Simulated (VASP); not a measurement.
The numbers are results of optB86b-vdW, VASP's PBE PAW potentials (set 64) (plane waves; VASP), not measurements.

VASP ran on this input.

KPOINTS:
```
Automatic mesh
0
Gamma
6 6 4
0 0 0
```

POSCAR:
```
SnS2
1.0
  1.8299694543  -3.1696003497   0.0000000000
  1.8299694543   3.1696003497   0.0000000000
  0.0000000000   0.0000000000   5.9088544401
Sn S
1 2
direct
  0.0000000000   0.0000000000   0.0000000000
  0.3333330000   0.6666670000   0.2487271819
  0.6666670000   0.3333330000   0.7512728181
```

### INCAR
```
AGGAC=0.0
ALGO=Normal
EDIFF=1E-6
EDIFFG=-0.02
ENCUT=520
GGA=MK
IBRION=2
ISIF=3
ISMEAR=0
LASPH=.True.
LCHARG=.False.
LMAXMIX=4
LREAL=.False.
LUSE_VDW=.True.
LWAVE=.False.
NELM=100
NSW=60
PARAM1=0.1234
PARAM2=1.0
PREC=Accurate
SIGMA=0.05
SYSTEM=SnS2
```

POTCAR, in this order: Sn_d S (PBE.64 set). Program: vasp_std.

Output

File OUTCAR:
```
 ion  position               nearest neighbor table
   1  0.000  0.000  0.000-   2 2.57   3 2.57   3 2.57   2 2.57   3 2.57   2 2.57
   2  0.333  0.667  0.249-   1 2.57   1 2.57   1 2.57
   3  0.667  0.333  0.751-   1 2.57   1 2.57   1 2.57
  LATTYP: Found a hexagonal cell.
 ALAT       =     3.6599391498
 C/A-ratio  =     1.6144679456
 Subroutine PRICEL returns:
 Original cell was already a primitive cell.
 Subroutine GETGRP returns: Found 12 space group operations
The static configuration has the point symmetry D_3d.
The dynamic configuration has the point symmetry D_3d.
 Subroutine INISYM returns: Found 12 space group operations
 Subroutine IBZKPT returns following result:
 Found     24 irreducible k-points:

 Following reciprocal coordinates:
            Coordinates               Weight
  0.000000  0.000000  0.000000      1.000000
  0.166667  0.000000  0.000000      6.000000
  0.333333  0.000000  0.000000      6.000000
  0.500000  0.000000  0.000000      3.000000
  0.166667  0.166667  0.000000      6.000000
  0.333333  0.166667  0.000000     12.000000
  0.333333  0.333333  0.000000      2.000000
  0.000000  0.000000  0.250000      2.000000
  0.166667  0.000000  0.250000      6.000000
  0.000000  0.166667  0.250000      6.000000
  0.333333  0.000000  0.250000      6.000000
  0.000000  0.333333  0.250000      6.000000
  0.500000  0.000000  0.250000      6.000000
  0.166667  0.166667  0.250000     12.000000
  0.333333  0.166667  0.250000     12.000000
 -0.166667  0.500000  0.250000     12.000000
  0.333333  0.333333  0.250000      4.000000
  0.000000  0.000000  0.500000      1.000000
  0.166667  0.000000  0.500000      6.000000
  0.333333  0.000000  0.500000      6.000000
  0.500000  0.000000  0.500000      3.000000
  0.166667  0.166667  0.500000      6.000000
  0.333333  0.166667  0.500000     12.000000
  0.333333  0.333333  0.500000      2.000000
   k-points           NKPTS =     24   k-points in BZ     NKDIM =     24   number of bands    NBANDS=     17
   number of dos      NEDOS =    301   number of ions     NIONS =      3
   total plane-waves  NPLWV =  37632
   dimension x,y,z NGX =    28 NGY =   28 NGZ =   48
   dimension x,y,z NGXF=    56 NGYF=   56 NGZF=   96
   ions per type =               1   2
   PREC   = accura    normal or accurate (medium, high low for compatibility)
   ISTART =      0    job   : 0-new  1-cont  2-samecut
   ICHARG =      2    charge: 1-file 2-atom 10-const
   ISPIN  =      1    spin polarized calculation?
   LNONCOLLINEAR =      F non collinear calculations
   LSORBIT =      F    spin-orbit coupling
   INIWAV =      1    electr: 0-lowe 1-rand  2-diag
   ENCUT  =  520.0 eV  38.22 Ry    6.18 a.u.   6.81  6.81 10.99*2*pi/ulx,y,z
   NELM   =    100;   NELMIN=  2; NELMDL= -5     # of ELM steps
   EDIFF  = 0.1E-05   stopping-criterion for ELM
   LREAL  =      F    real-space projection
   NLSPLINE    = F    spline interpolate recip. space projectors
   LMAXMIX     =    4 max onsite mixed and CHGCAR
   VOSKOWN=      0    Vosko Wilk Nusair interpolation
   EDIFFG = -.2E-01   stopping-criterion for IOM
   NSW    =     60    number of steps for IOM
   NBLOCK =      1;   KBLOCK =     60    inner block; outer block
   IBRION =      2    ionic relax: 0-MD 1-quasi-New 2-CG
   NFREE  =      1    steps in history (QN), initial steepest desc. (CG)
   ISIF   =      3    stress and relaxation
   ISYM   =      2    0-nonsym 1-usesym 2-fastsym
   TEIN   =    0.0    initial temperature
   TEBEG  =    0.0;   TEEND  =   0.0 temperature during run
   SMASS  =  -3.00    Nose mass-parameter (am)
   PSTRESS=    0.0 pullay stress
   NELECT =      26.0000    total number of electrons
   EFERMI =   0.00;   METHOD = LEGACY
...
```

File OSZICAR:
```
       N       E                     dE             d eps       ncg     rms          rms(c)
DAV:   1     0.207966062648E+03    0.20797E+03   -0.12810E+04   832   0.181E+03
DAV:   2     0.153635875499E+02   -0.19260E+03   -0.18855E+03   904   0.420E+02
DAV:   3    -0.693307978945E+01   -0.22297E+02   -0.21293E+02  1075   0.126E+02
DAV:   4    -0.770685844965E+01   -0.77378E+00   -0.77263E+00  1010   0.241E+01
DAV:   5    -0.772639494058E+01   -0.19536E-01   -0.19533E-01  1313   0.392E+00    0.851E+00
DAV:   6    -0.726251518712E+01    0.46388E+00   -0.11920E+00  1210   0.123E+01    0.624E+00
DAV:   7    -0.724218733776E+01    0.20328E-01   -0.28739E-01  1051   0.370E+00    0.207E+00
DAV:   8    -0.724191875879E+01    0.26858E-03   -0.26185E-02  1080   0.174E+00    0.671E-01
DAV:   9    -0.724226897413E+01   -0.35022E-03   -0.23694E-03  1014   0.416E-01    0.148E-01
DAV:  10    -0.724225163361E+01    0.17341E-04   -0.34898E-04  1164   0.162E-01    0.814E-02
DAV:  11    -0.724229241234E+01   -0.40779E-04   -0.60710E-05   979   0.561E-02    0.136E-02
DAV:  12    -0.724229363042E+01   -0.12181E-05   -0.34519E-06  1118   0.159E-02    0.122E-02
DAV:  13    -0.724229484464E+01   -0.12142E-05   -0.25692E-06   803   0.151E-02    0.267E-03
DAV:  14    -0.724229483745E+01    0.71923E-08   -0.13510E-07   542   0.323E-03
   1 F= -.72422948E+01 E0= -.72422948E+01  d E =-.724229E+01
       N       E                     dE             d eps       ncg     rms          rms(c)
DAV:   1    -0.740283789602E+01   -0.16054E+00   -0.42418E+00  1069   0.345E+01    0.250E+00
DAV:   2    -0.728060070195E+01    0.12224E+00   -0.24847E-01  1045   0.833E+00    0.111E+00
DAV:   3    -0.724494369102E+01    0.35657E-01   -0.10734E-01  1051   0.521E+00    0.244E-01
DAV:   4    -0.724413041261E+01    0.81328E-03   -0.49318E-03   905   0.702E-01    0.126E-01
DAV:   5    -0.724364369216E+01    0.48672E-03   -0.44196E-04  1280   0.227E-01    0.516E-02
DAV:   6    -0.724360623895E+01    0.37453E-04   -0.50414E-05   994   0.909E-02    0.123E-02
DAV:   7    -0.724360516570E+01    0.10732E-05   -0.50279E-06  1014   0.270E-02    0.426E-03
DAV:   8    -0.724360585980E+01   -0.69409E-06   -0.86420E-07   525   0.112E-02
   2 F= -.72436059E+01 E0= -.72436059E+01  d E =-.131102E-02
       N       E                     dE             d eps       ncg     rms          rms(c)
DAV:   1    -0.728536916577E+01   -0.41764E-01   -0.93695E-01  1057   0.152E+01    0.123E+00
DAV:   2    -0.725689619677E+01    0.28473E-01   -0.58095E-02  1052   0.415E+00    0.526E-01
DAV:   3    -0.724903197051E+01    0.78642E-02   -0.23023E-02  1056   0.246E+00    0.126E-01
DAV:   4    -0.724884724121E+01    0.18473E-03   -0.10713E-03   943   0.326E-01    0.708E-02
DAV:   5    -0.724875882230E+01    0.88419E-04   -0.11073E-04  1274   0.118E-01    0.274E-02
DAV:   6    -0.724875595828E+01    0.28640E-05   -0.11329E-05   967   0.411E-02    0.674E-03
DAV:   7    -0.724875647699E+01   -0.51871E-06   -0.10439E-06   577   0.131E-02
   3 F= -.72487565E+01 E0= -.72487565E+01  d E =-.646164E-02
       N       E                     dE             d eps       ncg     rms          rms(c)
DAV:   1    -0.724877123741E+01   -0.15279E-04   -0.44951E-04  1060   0.343E-01    0.262E-02
DAV:   2    -0.724875732159E+01    0.13916E-04   -0.27196E-05  1061   0.890E-02    0.112E-02
DAV:   3    -0.724875367879E+01    0.36428E-05   -0.11224E-05  1015   0.539E-02    0.274E-03
DAV:   4    -0.724875390487E+01   -0.22608E-06   -0.45174E-07   459   0.719E-03
   4 F= -.72487539E+01 E0= -.72487539E+01  d E =-.645907E-02
       N       E                     dE             d eps       ncg     rms          rms(c)
DAV:   1    -0.724900003713E+01   -0.24636E-03   -0.87904E-03   846   0.797E-01    0.769E-02
DAV:   2    -0.724890128927E+01    0.98748E-04   -0.55909E-04   961   0.279E-01    0.421E-02
DAV:   3    -0.724885787906E+01    0.43410E-04   -0.85251E-05  1041   0.122E-01    0.212E-02
DAV:   4    -0.724885189705E+01    0.59820E-05   -0.16265E-05  1210   0.497E-02    0.802E-03
DAV:   5    -0.724885184412E+01    0.52930E-07   -0.18871E-06   528   0.137E-02
   5 F= -.72488518E+01 E0= -.72488518E+01  d E =-.979392E-04
       N       E                     dE             d eps       ncg     rms          rms(c)
DAV:   1    -0.725039458509E+01   -0.15427E-02   -0.79455E-02   845   0.240E+00    0.231E-01
DAV:   2    -0.724951171896E+01    0.88287E-03   -0.50603E-03   939   0.822E-01    0.127E-01
DAV:   3    -0.724912086779E+01    0.39085E-03   -0.75994E-04  1052   0.364E-01    0.638E-02
DAV:   4    -0.724906274512E+01    0.58123E-04   -0.14620E-04  1215   0.149E-01    0.240E-02
DAV:   5    -0.724906117447E+01    0.15707E-05   -0.19998E-05  1212   0.406E-02    0.134E-02
DAV:   6    -0.724906140027E+01   -0.22580E-06   -0.24944E-06   668   0.168E-02
   6 F= -.72490614E+01 E0= -.72490614E+01  d E =-.307495E-03
       N       E                     dE             d eps       ncg     rms          rms(c)
DAV:   1    -0.725443961148E+01   -0.53784E-02   -0.31884E-01   846   0.479E+00    0.463E-01
DAV:   2    -0.725089168979E+01    0.35479E-02   -0.20377E-02   948   0.157E+00    0.253E-01
DAV:   3    -0.724931479109E+01    0.15769E-02   -0.29974E-03  1094   0.717E-01    0.127E-01
DAV:   4    -0.724908177972E+01    0.23301E-03   -0.55923E-04  1198   0.294E-01    0.483E-02
DAV:   5    -0.724907416510E+01    0.76146E-05   -0.72258E-05  1194   0.785E-02    0.275E-02
DAV:   6    -0.724907377279E+01    0.39231E-06   -0.11289E-05  1101   0.340E-02    0.358E-03
DAV:   7    -0.724907410618E+01   -0.33339E-06   -0.18997E-06   658   0.126E-02
   7 F= -.72490741E+01 E0= -.72490741E+01  d E =-.320201E-03
       N       E                     dE             d eps       ncg     rms          rms(c)
DAV:   1    -0.725008103872E+01   -0.10073E-02   -0.55949E-02   846   0.203E+00    0.196E-01
DAV:   2    -0.724946878748E+01    0.61225E-03   -0.35529E-03   951   0.693E-01    0.106E-01
DAV:   3    -0.724919360540E+01    0.27518E-03   -0.52215E-04  1047   0.303E-01    0.536E-02
DAV:   4    -0.724914802405E+01    0.45581E-04   -0.10401E-04  1213   0.127E-01    0.188E-02
DAV:   5    -0.724914550003E+01    0.25240E-05   -0.13344E-05  1236   0.347E-02    0.101E-02
DAV:   6    -0.724914473540E+01    0.76463E-06   -0.16373E-06   525   0.127E-02
   8 F= -.72491447E+01 E0= -.72491447E+01  d E =-.390831E-03
       N       E                     dE             d eps       ncg     rms          rms(c)
DAV:   1    -0.724928250422E+01   -0.13700E-03   -0.66563E-03   877   0.791E-01    0.570E-02
DAV:   2    -0.724924233338E+01    0.40171E-04   -0.37942E-04   960   0.222E-01    0.285E-02
DAV:   3    -0.724922510477E+01    0.17229E-04   -0.32494E-05  1053   0.852E-02    0.129E-02
DAV:   4    -0.724922258630E+01    0.25185E-05   -0.98201E-06  1192   0.396E-02    0.548E-03
DAV:   5    -0.724922291816E+01   -0.33187E-06   -0.71402E-07   467   0.829E-03
   9 F= -.72492229E+01 E0= -.72492229E+01  d E =-.781828E-04
       N       E                     dE             d eps       ncg     rms          rms(c)
DAV:   1    -0.724992383583E+01   -0.70125E-03   -0.60004E-02   877   0.238E+00    0.169E-01
DAV:   2    -0.724956729063E+01    0.35655E-03   -0.34332E-03   959   0.665E-01    0.866E-02
DAV:   3    -0.724941290844E+01    0.15438E-03   -0.29390E-04  1052   0.255E-01    0.396E-02
DAV:   4    -0.724938709816E+01    0.25810E-04   -0.88112E-05  1206   0.118E-01    0.166E-02
DAV:   5    -0.724938732660E+01   -0.22844E-06   -0.78877E-06  1015   0.244E-02
  10 F= -.72493873E+01 E0= -.72493873E+01  d E =-.242591E-03
```

OUTCAR:
```
------------------------ aborting loop because EDIFF is reached ----------------------------------------
  FORCE on cell =-STRESS in cart. coord.  units (eV):
  Direction    XX          YY          ZZ          XY          YZ          ZX
  --------------------------------------------------------------------------------------
  Total       -0.0283349     -0.0283350      0.0054095      0.0000000     -0.0000000      0.0000000
  in kB       -0.6559310     -0.6559311      0.1252244      0.0000000     -0.0000000      0.0000000
  external PRESSURE =      -0.3955459 kB  Pullay stress =       0.0000000 kB
  volume of cell :       69.21
      direct lattice vectors                 reciprocal lattice vectors
     1.842634012 -3.191536013  0.000000000     0.271350684 -0.156664377 -0.000000000
     1.842634012  3.191536013  0.000000000     0.271350684  0.156664377  0.000000000
    -0.000000000 -0.000000000  5.884452613    -0.000000000  0.000000000  0.169939341
  FREE ENERGIE OF THE ION-ELECTRON SYSTEM (eV)
  ---------------------------------------------------
  free  energy   TOTEN  =        -7.2493873266 eV

  energy  without entropy=       -7.2493873266  energy(sigma->0) =       -7.24938733

 reached required accuracy - stopping structural energy minimisation
```
(Selected blocks of OUTCAR.)

**CONTCAR**
```
SnS2
   1.00000000000000
     1.8426340123224534   -3.1915360134541539    0.0000000000000000
     1.8426340123224534    3.1915360134541539    0.0000000000000000
    -0.0000000000000001   -0.0000000000000002    5.8844526134688859
  Sn              S
     1     2
Direct
     1.0000000000000000    0.0000000000000000    1.0000000000000000
     0.3333330000000032    0.6666669999999968    0.2516300960342986
     0.6666669999999968    0.3333330000000032    0.7483699039657014
```

The compound is SnS2 in the 1T layered structure. This run relaxes it. Symmetry was kept, so distortions that lower it aren't found. The start is the result of an earlier pass.
